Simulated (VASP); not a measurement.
Method: r2SCAN meta-GGA, VASP's PBE PAW potentials (set 64) (plane waves; VASP).

VASP ran on this input.

File POSCAR:
```
Si2Mo
1
    4.5738279449     0.0000000000     0.0000000000
   -2.2869139724     3.9610516807    -0.0000000000
    0.0000000000    -0.0000000000     6.5663406771
Si Mo
6 3
Direct
  0.1639541948   0.8360458052   0.8333330000
  0.3279083896   0.1639541948   0.1666670000
  0.1639541948   0.3279083896   0.5000000000
  0.8360458052   0.1639541948   0.8333330000
  0.6720916104   0.8360458052   0.1666670000
  0.8360458052   0.6720916104   0.5000000000
  0.5000000000   0.0000000000   0.5000000000
  0.5000000000   0.5000000000   0.8333330000
  0.0000000000   0.5000000000   0.1666670000
```

**KPOINTS**
```
K-points
0
Gamma
5 5 3
```

INCAR:
```
ISMEAR = 0   # Gaussian
IBRION = 2   # conjugate gradients
SYSTEM = Si2Mo
METAGGA = R2SCAN
ISIF = 3   # ions, shape and volume
EDIFFG = -0.02   # ionic stop
NELM = 100
NSW = 60
ENCUT = 400   # plane-wave cut-off (eV)
SIGMA = 0.05
LREAL = .FALSE.
LWAVE = .FALSE.
LMIXTAU = .TRUE.
PREC = Accurate
LASPH = .TRUE.   # aspherical one-centre terms
EDIFF = 1E-6
LMAXMIX = 4
ALGO = Normal   # blocked Davidson
LCHARG = .FALSE.
```

POTCAR, in this order: Si Mo_sv (PBE.64 set). Program: vasp_std.

Output

**OSZICAR**
```
       N       E                     dE             d eps       ncg     rms          rms(c)
DAV:   1     0.401764876261E+03    0.40176E+03   -0.33390E+04   860   0.137E+03
DAV:   2    -0.131108233530E+03   -0.53287E+03   -0.52034E+03   922   0.395E+02
DAV:   3    -0.155623072763E+03   -0.24515E+02   -0.24086E+02   985   0.723E+01
DAV:   4    -0.156040480267E+03   -0.41741E+00   -0.41544E+00   937   0.930E+00
DAV:   5    -0.156049103416E+03   -0.86231E-02   -0.86159E-02   954   0.125E+00    0.434E+01
DAV:   6    -0.140282460539E+03    0.15767E+02   -0.17053E+01   945   0.282E+01    0.896E+00
DAV:   7    -0.133623559143E+03    0.66589E+01   -0.23380E+00   932   0.920E+00    0.630E+00
DAV:   8    -0.134372520816E+03   -0.74896E+00   -0.18084E+00   914   0.786E+00    0.189E+00
DAV:   9    -0.134750486243E+03   -0.37797E+00   -0.39625E-01   901   0.417E+00    0.507E-01
DAV:  10    -0.134759672347E+03   -0.91861E-02   -0.42273E-02   920   0.115E+00    0.248E-01
DAV:  11    -0.134774240474E+03   -0.14568E-01   -0.36659E-02   892   0.120E+00    0.167E-01
DAV:  12    -0.134775095088E+03   -0.85461E-03   -0.20589E-03   920   0.285E-01    0.656E-02
DAV:  13    -0.134779636577E+03   -0.45415E-02   -0.30582E-03   907   0.355E-01    0.404E-02
DAV:  14    -0.134779441749E+03    0.19483E-03   -0.23908E-04   936   0.920E-02    0.176E-02
DAV:  15    -0.134779578774E+03   -0.13703E-03   -0.47702E-05   931   0.409E-02    0.149E-02
DAV:  16    -0.134779449304E+03    0.12947E-03   -0.40583E-05   920   0.449E-02    0.806E-03
DAV:  17    -0.134779498340E+03   -0.49036E-04   -0.98493E-06   826   0.200E-02    0.661E-03
DAV:  18    -0.134779454873E+03    0.43467E-04   -0.12185E-06   572   0.737E-03    0.123E-03
DAV:  19    -0.134779466935E+03   -0.12062E-04   -0.42320E-07   558   0.348E-03    0.144E-03
DAV:  20    -0.134779462117E+03    0.48181E-05   -0.15850E-07   558   0.275E-03    0.536E-04
DAV:  21    -0.134779462413E+03   -0.29590E-06   -0.28858E-08   544   0.909E-04
   1 F= -.13477946E+03 E0= -.13477946E+03  d E =-.134779E+03
       N       E                     dE             d eps       ncg     rms          rms(c)
DAV:   1    -0.134962313772E+03   -0.18285E+00   -0.47600E+00   878   0.164E+01    0.500E+00
DAV:   2    -0.134788140511E+03    0.17417E+00   -0.13020E+00   864   0.632E+00    0.817E-01
DAV:   3    -0.134774525017E+03    0.13615E-01   -0.57785E-02   857   0.107E+00    0.416E-01
DAV:   4    -0.134772481524E+03    0.20435E-02   -0.17054E-02   994   0.582E-01    0.176E-01
DAV:   5    -0.134772756022E+03   -0.27450E-03   -0.78351E-03   985   0.521E-01    0.201E-01
DAV:   6    -0.134772493890E+03    0.26213E-03   -0.54217E-03   958   0.393E-01    0.639E-02
DAV:   7    -0.134773608857E+03   -0.11150E-02   -0.11419E-03   941   0.219E-01    0.194E-02
DAV:   8    -0.134773699206E+03   -0.90350E-04   -0.85176E-05   920   0.651E-02    0.946E-03
DAV:   9    -0.134773705310E+03   -0.61035E-05   -0.14161E-05   938   0.255E-02    0.419E-03
DAV:  10    -0.134773712295E+03   -0.69847E-05   -0.14193E-06   579   0.804E-03    0.240E-03
DAV:  11    -0.134773705344E+03    0.69507E-05   -0.15559E-06   572   0.798E-03    0.163E-03
DAV:  12    -0.134773707741E+03   -0.23969E-05   -0.97648E-08   516   0.166E-03    0.722E-04
DAV:  13    -0.134773707968E+03   -0.22667E-06   -0.24445E-08   516   0.835E-04
   2 F= -.13477371E+03 E0= -.13477371E+03  d E =0.575445E-02
       N       E                     dE             d eps       ncg     rms          rms(c)
DAV:   1    -0.134855618216E+03   -0.81910E-01   -0.18538E+00   871   0.102E+01    0.331E+00
DAV:   2    -0.134787624573E+03    0.67994E-01   -0.46920E-01   864   0.384E+00    0.540E-01
DAV:   3    -0.134783043528E+03    0.45810E-02   -0.18186E-02   864   0.620E-01    0.292E-01
DAV:   4    -0.134782081488E+03    0.96204E-03   -0.59422E-03   994   0.358E-01    0.133E-01
DAV:   5    -0.134782168631E+03   -0.87143E-04   -0.30451E-03   993   0.331E-01    0.143E-01
DAV:   6    -0.134782186045E+03   -0.17414E-04   -0.24199E-03   980   0.262E-01    0.424E-02
DAV:   7    -0.134782647407E+03   -0.46136E-03   -0.42478E-04   942   0.131E-01    0.137E-02
DAV:   8    -0.134782654034E+03   -0.66264E-05   -0.28905E-05   864   0.378E-02    0.585E-03
DAV:   9    -0.134782668737E+03   -0.14703E-04   -0.38607E-06   722   0.132E-02    0.300E-03
DAV:  10    -0.134782665607E+03    0.31296E-05   -0.39822E-07   530   0.491E-03    0.121E-03
DAV:  11    -0.134782669813E+03   -0.42054E-05   -0.48632E-07   488   0.501E-03    0.828E-04
DAV:  12    -0.134782668666E+03    0.11470E-05   -0.42574E-08   474   0.119E-03    0.283E-04
DAV:  13    -0.134782668740E+03   -0.73866E-07   -0.13991E-08   467   0.715E-04
   3 F= -.13478267E+03 E0= -.13478267E+03  d E =-.320633E-02
```

**OUTCAR**
```
------------------------ aborting loop because EDIFF is reached ----------------------------------------
  FORCE on cell =-STRESS in cart. coord.  units (eV):
  Direction    XX          YY          ZZ          XY          YZ          ZX
  --------------------------------------------------------------------------------------
  Total        0.0564818      0.0564818     -0.1499688      0.0000000      0.0000000      0.0000000
  in kB        0.7559998      0.7560000     -2.0073077      0.0000000      0.0000000      0.0000000
  external PRESSURE =      -0.1651027 kB  Pullay stress =       0.0000000 kB
  volume of cell :      119.70
      direct lattice vectors                 reciprocal lattice vectors
     4.583877129  0.000000000  0.000000000     0.218155935  0.125952372  0.000000000
    -2.291938564  3.969754532 -0.000000000    -0.000000000  0.251904744  0.000000000
     0.000000000  0.000000000  6.578106600    -0.000000000 -0.000000000  0.152019428
 POSITION                                       TOTAL-FORCE (eV/Angst)
 -----------------------------------------------------------------------------------
     -1.16486      3.31904      5.48175        -0.007577      0.004375      0.000000
      1.12708      0.65072      1.09635        -0.007577     -0.004375      0.000000
      0.00000      1.30144      3.28905        -0.000000     -0.008750      0.000000
      3.45680      0.65072      5.48175         0.007577     -0.004375     -0.000000
      1.16486      3.31904      1.09635         0.007577      0.004375      0.000000
      2.29194      2.66832      3.28905         0.000000      0.008750      0.000000
      2.29194      0.00000      3.28905        -0.000000     -0.000000      0.000000
      1.14597      1.98488      5.48175        -0.000000     -0.000000     -0.000000
     -1.14597      1.98488      1.09635        -0.000000     -0.000000     -0.000000
 -----------------------------------------------------------------------------------
    total drift:                               -0.000000      0.000000      0.005938
  FREE ENERGIE OF THE ION-ELECTRON SYSTEM (eV)
  ---------------------------------------------------
  free  energy   TOTEN  =      -134.7826687395 eV

  energy  without entropy=     -134.7826687395  energy(sigma->0) =     -134.78266874

 reached required accuracy - stopping structural energy minimisation
```
(Selected blocks of OUTCAR.)

**CONTCAR**
```
Si2Mo
   1.00000000000000
     4.5838771285797586    0.0000000000001268    0.0000000000000000
    -2.2919385642396599    3.9697545322696590   -0.0000000000000000
     0.0000000000000000    0.0000000000000000    6.5781065996111376
  Si              Mo
     6     3
Direct
     0.1639192276681486    0.8360807723319765    0.8333330000000032
     0.3278384553361721    0.1639192276680235    0.1666669999999968
     0.1639192276680235    0.3278384553360469    0.5000000000000000
     0.8360807723318514    0.1639192276680235    0.8333330000000032
     0.6721615446638278    0.8360807723319765    0.1666669999999968
     0.8360807723319765    0.6721615446639531    0.5000000000000000
     0.5000000000000000    0.0000000000000000    0.5000000000000000
     0.5000000000000000    0.5000000000000000    0.8333330000000032
     0.0000000000000000    0.5000000000000000    0.1666669999999968
```

OUTCAR:
```
 val. band max:       12.5590808114   @ k =   0.0000   0.0000   0.3333

 cond. band min:      13.2866616765   @ k =   0.4000  -0.0000   0.0000


 Fermi energy:        12.9357692979

 k-point     1 :       0.0000    0.0000    0.0000
  band No.  band energies     occupation
      1     -50.1272      2.00000
      2     -50.0927      2.00000
      3     -50.0926      2.00000
      4     -23.6672      2.00000
      5     -23.6642      2.00000
      6     -23.6641      2.00000
      7     -23.6492      2.00000
      8     -23.6491      2.00000
      9     -23.5532      2.00000
     10     -23.4956      2.00000
     11     -23.4955      2.00000
     12     -23.4764      2.00000
     13      -1.9148      2.00000
     14       1.3569      2.00000
     15       1.3570      2.00000
     16       5.1822      2.00000
     17       5.9239      2.00000
     18       5.9240      2.00000
     19       6.6290      2.00000
     20       6.6291      2.00000
     21       7.4809      2.00000
     22       7.6868      2.00000
     23       7.6868      2.00000
     24       8.0169      2.00000
     25       9.0458      2.00000
     26       9.0458      2.00000
     27       9.5438      2.00000
     28       9.5439      2.00000
     29       9.7426      2.00000
     30       9.7427      2.00000
     31      10.0041      2.00000
     32      10.6673      2.00000
     33      12.0589      2.00000
     34      15.1502      0.00000
     35      15.4757      0.00000
     36      15.4758      0.00000
     37      15.6463      0.00000
     38      15.7230      0.00000
     39      15.8987      0.00000

 k-point     2 :       0.2000   -0.0000    0.0000
  band No.  band energies     occupation
      1     -50.1241      2.00000
      2     -50.0954      2.00000
      3     -50.0927      2.00000
      4     -23.7036      2.00000
      5     -23.6808      2.00000
      6     -23.6551      2.00000
      7     -23.6440      2.00000
      8     -23.6287      2.00000
      9     -23.5506      2.00000
...
```

The structure comes from a computed database's Si2Mo entry (P6_222); how it stands against other phases isn't given here. This run relaxes it. Symmetry was kept, so distortions that lower it aren't found. The start is the result of an earlier pass. The band edges printed are only the extremes on the coarse 5×5×3 mesh, which misses the true ones, so the gap between them is too wide; a denser mesh or a band path is needed for the gap.
